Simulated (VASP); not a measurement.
```xyz
2
Lattice="1.7500 -3.0311 0.0000 1.7500 3.0311 0.0000 0.0000 0.0000 5.5500" Properties=species:S:1:pos:R:3 pbc="T T T"
Lu     1.8700     1.0604     1.3875
Lu     1.7500    -1.0104     4.1625
```

Method: PBE GGA, VASP's PBE PAW potentials (set 64) (plane waves; VASP). Settings: 400 eV cut-off, 9×9×5 Γ-centred mesh, first-order Methfessel-Paxton smearing of 0.10 eV, potentials Lu_3.

Question: The ions are relaxed. Predict the relaxed structure.

Answer: 
```xyz
2
Lattice="1.7500 -3.0311 0.0000 1.7500 3.0311 0.0000 0.0000 0.0000 5.5500" Properties=species:S:1:pos:R:3 pbc="T T T"
Lu     1.8100     1.0327     1.3875
Lu     1.8100    -0.9827     4.1625
```
Space group P6_3/mmc (194), at a tolerance of 0.03 Å.

Question: How much energy does the relaxation gain?

Answer: The energy (σ→0) changes by -5.2 meV/atom, in 5 ionic steps.

The compound is Lu in the hcp structure. In the starting cell atoms are displaced from their ideal sites. This run relaxes the ions in a fixed cell. Symmetry was kept, so distortions that lower it aren't found.
